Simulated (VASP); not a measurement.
OSZICAR of a VASP run on MoSe₂ (2H layered):

File OSZICAR:
```
       N       E                     dE             d eps       ncg     rms          rms(c)
DAV:   1     0.414738271248E+03    0.41474E+03   -0.27844E+04  1424   0.147E+03
DAV:   2    -0.185837326465E+02   -0.43332E+03   -0.42432E+03  1578   0.370E+02
DAV:   3    -0.413405449238E+02   -0.22757E+02   -0.22457E+02  1596   0.718E+01
DAV:   4    -0.418144956673E+02   -0.47395E+00   -0.47179E+00  1481   0.986E+00
DAV:   5    -0.418280175465E+02   -0.13522E-01   -0.13515E-01  1628   0.146E+00    0.252E+01
DAV:   6    -0.406065790714E+02    0.12214E+01   -0.16525E+01  1380   0.207E+01    0.758E+00
DAV:   7    -0.402263276925E+02    0.38025E+00   -0.10586E+01  1407   0.145E+01    0.681E+00
DAV:   8    -0.398660405780E+02    0.36029E+00   -0.15905E+00  1535   0.640E+00    0.170E+00
DAV:   9    -0.398711817434E+02   -0.51412E-02   -0.14928E-01  1648   0.185E+00    0.948E-01
DAV:  10    -0.398663774505E+02    0.48043E-02   -0.32421E-02  1549   0.101E+00    0.131E-01
DAV:  11    -0.398666384780E+02   -0.26103E-03   -0.10531E-03  1524   0.180E-01    0.503E-02
DAV:  12    -0.398666365961E+02    0.18818E-05   -0.21710E-04  1612   0.839E-02    0.128E-02
DAV:  13    -0.398666509129E+02   -0.14317E-04   -0.45516E-05  1464   0.375E-02    0.130E-02
DAV:  14    -0.398666514692E+02   -0.55633E-06   -0.83366E-06  1400   0.164E-02
   1 F= -.42674315E+02 E0= -.42674315E+02  d E =-.426743E+02
       N       E                     dE             d eps       ncg     rms          rms(c)
DAV:   1    -0.398785365358E+02   -0.11886E-01   -0.86838E-01  1282   0.689E+00    0.152E+00
DAV:   2    -0.398557799727E+02    0.22757E-01   -0.15870E-01  1420   0.251E+00    0.482E-01
DAV:   3    -0.398500662297E+02    0.57137E-02   -0.42003E-02  1552   0.819E-01    0.243E-01
DAV:   4    -0.398488450188E+02    0.12212E-02   -0.75559E-03  1460   0.509E-01    0.166E-01
DAV:   5    -0.398488549939E+02   -0.99750E-05   -0.56925E-04  1557   0.137E-01    0.109E-01
DAV:   6    -0.398488500334E+02    0.49605E-05   -0.20422E-04  1503   0.641E-02    0.161E-02
DAV:   7    -0.398488476988E+02    0.23346E-05   -0.26426E-05  1536   0.321E-02    0.920E-03
DAV:   8    -0.398488471579E+02    0.54094E-06   -0.23227E-06  1094   0.917E-03
   2 F= -.42677684E+02 E0= -.42677684E+02  d E =-.336931E-02
       N       E                     dE             d eps       ncg     rms          rms(c)
DAV:   1    -0.398454556619E+02    0.33920E-02   -0.60208E-02  1303   0.182E+00    0.396E-01
DAV:   2    -0.398438841118E+02    0.15716E-02   -0.11224E-02  1470   0.666E-01    0.128E-01
DAV:   3    -0.398434791630E+02    0.40495E-03   -0.29976E-03  1496   0.219E-01    0.641E-02
DAV:   4    -0.398433938977E+02    0.85265E-04   -0.52832E-04  1495   0.135E-01    0.424E-02
DAV:   5    -0.398433974003E+02   -0.35025E-05   -0.38588E-05  1543   0.358E-02    0.288E-02
DAV:   6    -0.398433985312E+02   -0.11310E-05   -0.14404E-05  1321   0.172E-02    0.429E-03
DAV:   7    -0.398433980938E+02    0.43743E-06   -0.16315E-06   905   0.868E-03
   3 F= -.42677836E+02 E0= -.42677836E+02  d E =-.352135E-02
       N       E                     dE             d eps       ncg     rms          rms(c)
DAV:   1    -0.398445039163E+02   -0.11054E-02   -0.22607E-01  1240   0.209E+00    0.370E-01
DAV:   2    -0.398450523864E+02   -0.54847E-03   -0.10164E-02  1380   0.424E-01    0.159E-01
DAV:   3    -0.398450193374E+02    0.33049E-04   -0.21764E-04  1585   0.864E-02    0.766E-02
DAV:   4    -0.398450135002E+02    0.58372E-05   -0.15255E-04  1557   0.541E-02    0.257E-02
DAV:   5    -0.398450054508E+02    0.80494E-05   -0.51582E-05  1498   0.330E-02    0.673E-03
DAV:   6    -0.398450045845E+02    0.86634E-06   -0.37915E-06  1128   0.116E-02
   4 F= -.42679097E+02 E0= -.42679097E+02  d E =-.126051E-02
       N       E                     dE             d eps       ncg     rms          rms(c)
DAV:   1    -0.398449802353E+02    0.25216E-04   -0.22268E-03  1240   0.207E-01    0.374E-02
DAV:   2    -0.398449860507E+02   -0.58154E-05   -0.98694E-05  1206   0.421E-02    0.162E-02
DAV:   3    -0.398449862245E+02   -0.17378E-06   -0.22980E-06  1042   0.974E-03
   5 F= -.42679112E+02 E0= -.42679112E+02  d E =-.127549E-02
       N       E                     dE             d eps       ncg     rms          rms(c)
DAV:   1    -0.398451953541E+02   -0.20930E-03   -0.19597E-01  1248   0.285E+00    0.485E-01
DAV:   2    -0.398418171396E+02    0.33782E-02   -0.44348E-02  1445   0.116E+00    0.278E-01
DAV:   3    -0.398402758299E+02    0.15413E-02   -0.85212E-03  1328   0.400E-01    0.872E-02
DAV:   4    -0.398400947399E+02    0.18109E-03   -0.13355E-03  1284   0.203E-01    0.458E-02
DAV:   5    -0.398401037894E+02   -0.90495E-05   -0.49154E-05  1647   0.337E-02    0.320E-02
DAV:   6    -0.398401044031E+02   -0.61374E-06   -0.13690E-05  1427   0.170E-02    0.610E-03
DAV:   7    -0.398401042495E+02    0.15359E-06   -0.29372E-06  1062   0.881E-03
   6 F= -.42680466E+02 E0= -.42680466E+02  d E =-.135486E-02
       N       E                     dE             d eps       ncg     rms          rms(c)
DAV:   1    -0.398693761872E+02   -0.29272E-01   -0.17678E+00  1248   0.857E+00    0.145E+00
DAV:   2    -0.398386718561E+02    0.30704E-01   -0.38747E-01  1438   0.342E+00    0.824E-01
DAV:   3    -0.398253691854E+02    0.13303E-01   -0.75332E-02  1328   0.118E+00    0.264E-01
DAV:   4    -0.398237218351E+02    0.16474E-02   -0.11939E-02  1294   0.613E-01    0.141E-01
DAV:   5    -0.398237870409E+02   -0.65206E-04   -0.44655E-04  1608   0.102E-01    0.958E-02
DAV:   6    -0.398237807825E+02    0.62585E-05   -0.12928E-04  1588   0.517E-02    0.181E-02
DAV:   7    -0.398237782177E+02    0.25648E-05   -0.27022E-05  1436   0.268E-02    0.522E-03
DAV:   8    -0.398237776824E+02    0.53525E-06   -0.24239E-06  1116   0.702E-03
   7 F= -.42683096E+02 E0= -.42683096E+02  d E =-.398458E-02
       N       E                     dE             d eps       ncg     rms          rms(c)
DAV:   1    -0.399655459300E+02   -0.14177E+00   -0.71607E+00  1256   0.173E+01    0.293E+00
DAV:   2    -0.398394440239E+02    0.12610E+00   -0.14963E+00  1438   0.677E+00    0.163E+00
DAV:   3    -0.397890470485E+02    0.50397E-01   -0.29139E-01  1342   0.234E+00    0.538E-01
DAV:   4    -0.397823623699E+02    0.66847E-02   -0.47152E-02  1302   0.123E+00    0.287E-01
DAV:   5    -0.397825629702E+02   -0.20060E-03   -0.18214E-03  1614   0.211E-01    0.191E-01
DAV:   6    -0.397825334159E+02    0.29554E-04   -0.52573E-04  1588   0.103E-01    0.381E-02
DAV:   7    -0.397825233312E+02    0.10085E-04   -0.11014E-04  1444   0.564E-02    0.111E-02
DAV:   8    -0.397825214908E+02    0.18404E-05   -0.95166E-06  1403   0.152E-02    0.706E-03
DAV:   9    -0.397825212053E+02    0.28551E-06   -0.17373E-06   997   0.613E-03
   8 F= -.42680863E+02 E0= -.42680863E+02  d E =-.175171E-02
       N       E                     dE             d eps       ncg     rms          rms(c)
DAV:   1    -0.399110252446E+02   -0.12850E+00   -0.37218E+00  1248   0.125E+01    0.214E+00
DAV:   2    -0.398489898597E+02    0.62035E-01   -0.90695E-01  1453   0.521E+00    0.125E+00
DAV:   3    -0.398167401117E+02    0.32250E-01   -0.17024E-01  1320   0.180E+00    0.378E-01
DAV:   4    -0.398133237098E+02    0.34164E-02   -0.24822E-02  1262   0.860E-01    0.191E-01
DAV:   5    -0.398134412393E+02   -0.11753E-03   -0.93105E-04  1560   0.150E-01    0.142E-01
DAV:   6    -0.398134205626E+02    0.20677E-04   -0.19397E-04  1580   0.689E-02    0.310E-02
DAV:   7    -0.398134102823E+02    0.10280E-04   -0.70867E-05  1573   0.364E-02    0.644E-03
DAV:   8    -0.398134109454E+02   -0.66315E-06   -0.22833E-06  1129   0.707E-03
   9 F= -.42683540E+02 E0= -.42683540E+02  d E =-.442812E-02
       N       E                     dE             d eps       ncg     rms          rms(c)
DAV:   1    -0.398127461377E+02    0.66414E-03   -0.25757E-03  1248   0.329E-01    0.558E-02
DAV:   2    -0.398127008537E+02    0.45284E-04   -0.58640E-04  1461   0.133E-01    0.320E-02
DAV:   3    -0.398126809080E+02    0.19946E-04   -0.11120E-04  1328   0.459E-02    0.101E-02
DAV:   4    -0.398126788513E+02    0.20567E-05   -0.17224E-05  1270   0.231E-02    0.521E-03
DAV:   5    -0.398126791657E+02   -0.31436E-06   -0.50766E-07   655   0.385E-03
  10 F= -.42683541E+02 E0= -.42683541E+02  d E =-.442976E-02
       N       E                     dE             d eps       ncg     rms          rms(c)
DAV:   1    -0.398135121927E+02   -0.83334E-03   -0.93162E-03  1240   0.548E-01    0.110E-01
DAV:   2    -0.398134921791E+02    0.20014E-04   -0.45850E-04  1368   0.112E-01    0.330E-02
DAV:   3    -0.398134788392E+02    0.13340E-04   -0.47456E-05  1489   0.350E-02    0.160E-02
DAV:   4    -0.398134768734E+02    0.19658E-05   -0.18077E-05  1522   0.235E-02    0.433E-03
DAV:   5    -0.398134758228E+02    0.10506E-05   -0.24088E-06   999   0.716E-03    0.205E-03
DAV:   6    -0.398134753039E+02    0.51883E-06   -0.29324E-07   641   0.287E-03
  11 F= -.42683534E+02 E0= -.42683534E+02  d E =0.685678E-05
```

Which electronic solver shows in the log?

It is blocked Davidson (ALGO = Normal, or the opening steps of other solvers). The INCAR had ALGO = Normal.

Can the final energy be trusted as converged?

The calculation finished and met its thresholds. It stopped with EDIFF = 1E-6, NELM = 100, NSW = 60 and EDIFFG = -0.01 after 11 ionic steps (PBE GGA with D3 dispersion (Becke-Johnson damping), plane waves, VASP's PBE PAW potentials (set 64)). Energy and stress use the plane-wave basis of the starting cell.

The compound is MoSe2 in the 2H layered structure. This run relaxes it. Symmetry was kept, so distortions that lower it aren't found.
